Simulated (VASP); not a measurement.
Level of theory: PBE GGA with D4 dispersion, VASP's PBE PAW potentials (set 64) (plane waves; VASP 6.6.1).

VASP input:

File KPOINTS:
```
Automatic mesh
0
Gamma
15 15 8
0 0 0
```

### INCAR
```
# general
SYSTEM=Mg
PREC  =Accurate
ENCUT =520
LREAL =.False.
LASPH =.True.

# electronic loop
EDIFF =1E-7   # SCF stop (eV)
NELM  =100
ALGO  =Normal

# smearing
ISMEAR=-5

# functional
GGA   =PE
IVDW  =13

# ions
ISIF  =2   # forces and stress, cell fixed

# output
LWAVE =.False.
LCHARG=.True.
LORBIT=11
NEDOS =601
```

### POSCAR
```
Mg
1
    1.6186958251    -2.8036638765    -0.0000000000
    1.6186958251     2.8036638765    -0.0000000000
   -0.0000000000    -0.0000000000     5.1180012317
Mg
2
Direct
  0.3333330000   0.6666670000   0.2500000000
  0.6666670000   0.3333330000   0.7500000000
```

POTCAR, in this order: Mg (PBE.64 set). Program: vasp_std.

Output

**OSZICAR**
```
       N       E                     dE             d eps       ncg     rms          rms(c)
DAV:   1    -0.561530970838E-01   -0.56153E-01   -0.13233E+03  1620   0.472E+02
DAV:   2    -0.300512984605E+01   -0.29490E+01   -0.28801E+01  2208   0.288E+01
DAV:   3    -0.302369210366E+01   -0.18562E-01   -0.18724E-01  2298   0.311E+00
DAV:   4    -0.302373691506E+01   -0.44811E-04   -0.50381E-04  2178   0.137E-01
DAV:   5    -0.302373716558E+01   -0.25052E-06   -0.23239E-06  2262   0.743E-03    0.981E-01
DAV:   6    -0.301775238466E+01    0.59848E-02   -0.62478E-04  1950   0.298E-01    0.629E-01
DAV:   7    -0.301026871579E+01    0.74837E-02   -0.24765E-03  1800   0.517E-01    0.351E-02
DAV:   8    -0.301029274946E+01   -0.24034E-04   -0.12742E-05  2568   0.328E-02    0.797E-03
DAV:   9    -0.301029792292E+01   -0.51735E-05   -0.13587E-06  1908   0.827E-03    0.647E-04
DAV:  10    -0.301029788301E+01    0.39913E-07   -0.49417E-09  1416   0.687E-04
   1 F= -.33318009E+01 E0= -.33318009E+01  d E =0.000000E+00
```

File OUTCAR:
```
------------------------ aborting loop because EDIFF is reached ----------------------------------------
  Edisp (eV):   -0.32150
  FORCE on cell =-STRESS in cart. coord.  units (eV):
  Direction    XX          YY          ZZ          XY          YZ          ZX
  --------------------------------------------------------------------------------------
  Total      -0.09710    -0.09710     0.08229     0.00000     0.00000     0.00000
  in kB      -3.34881    -3.34881     2.83803     0.00000     0.00000     0.00000
  external pressure =       -1.29 kB  Pullay stress =        0.00 kB
  volume of cell :       46.45
      direct lattice vectors                 reciprocal lattice vectors
     1.618695825 -2.803663876  0.000000000     0.308890647 -0.178338068  0.000000000
     1.618695825  2.803663876  0.000000000     0.308890647  0.178338068  0.000000000
     0.000000000  0.000000000  5.118001232     0.000000000  0.000000000  0.195388777
 POSITION                                       TOTAL-FORCE (eV/Angst)
 -----------------------------------------------------------------------------------
      1.61870      0.93456      1.27950         0.000000      0.000000      0.000000
      1.61870     -0.93456      3.83850        -0.000000     -0.000000      0.000000
 -----------------------------------------------------------------------------------
    total drift:                               -0.000000     -0.000006      0.000001
  FREE ENERGIE OF THE ION-ELECTRON SYSTEM (eV)
  ---------------------------------------------------
  free  energy   TOTEN  =        -3.3318009153 eV

  energy  without entropy=       -3.3318009153  energy(sigma->0) =       -3.33180092

 total charge

# of ion       s       p       d       tot
------------------------------------------
    1        0.205   0.126   0.011   0.342
    2        0.205   0.126   0.011   0.342
--------------------------------------------------
tot          0.410   0.253   0.022   0.685
```
(Selected blocks of OUTCAR.)

For a metal the tetrahedron method with Blöchl corrections gives inexact stress and forces.

The compound is Mg in the hcp structure. It was relaxed first.
